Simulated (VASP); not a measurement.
OSZICAR of a VASP run on SrTe (rock salt):

File OSZICAR:
```
       N       E                     dE             d eps       ncg     rms          rms(c)
DAV:   1     0.705525939114E+02    0.70553E+02   -0.68683E+03   480   0.114E+03
DAV:   2    -0.311646136676E+01   -0.73669E+02   -0.69480E+02   588   0.196E+02
DAV:   3    -0.755403178354E+01   -0.44376E+01   -0.44094E+01   700   0.450E+01
DAV:   4    -0.779653896179E+01   -0.24251E+00   -0.24232E+00   768   0.904E+00
DAV:   5    -0.779831649458E+01   -0.17775E-02   -0.17774E-02   640   0.972E-01    0.113E+01
DAV:   6    -0.768659787512E+01    0.11172E+00   -0.27016E-01   604   0.302E+00    0.687E+00
DAV:   7    -0.771071325366E+01   -0.24115E-01   -0.31171E-01   692   0.371E+00    0.122E+00
DAV:   8    -0.771538259177E+01   -0.46693E-02   -0.33508E-02   576   0.102E+00    0.296E-01
DAV:   9    -0.771590143418E+01   -0.51884E-03   -0.12150E-03   636   0.276E-01    0.121E-01
DAV:  10    -0.771667107006E+01   -0.76964E-03   -0.83143E-04   580   0.192E-01    0.221E-02
DAV:  11    -0.771676991686E+01   -0.98847E-04   -0.11720E-04   604   0.686E-02    0.258E-02
DAV:  12    -0.771678756870E+01   -0.17652E-04   -0.37844E-05   580   0.376E-02    0.224E-03
DAV:  13    -0.771678809460E+01   -0.52590E-06   -0.15730E-06   680   0.674E-03    0.149E-03
DAV:  14    -0.771678822880E+01   -0.13421E-06   -0.15523E-07   580   0.253E-03    0.793E-04
DAV:  15    -0.771678824218E+01   -0.13382E-07   -0.10400E-07   560   0.185E-03
   1 F= -.77167882E+01 E0= -.77167882E+01  d E =-.181694E-22
```

Problem. Which electronic solver shows in the log?

Solution. It is blocked Davidson (ALGO = Normal, or the opening steps of other solvers). The INCAR had ALGO = Normal.

Problem. Can the final energy be trusted as converged?

Solution. Self-consistency was reached. It stopped with EDIFF = 1E-7, NELM = 100 (RPBE GGA, plane waves, VASP's PBE PAW potentials (set 64)).

The compound is SrTe in the rock salt structure. This cell is one point of a volume scan, at 1.06 of the reference volume.
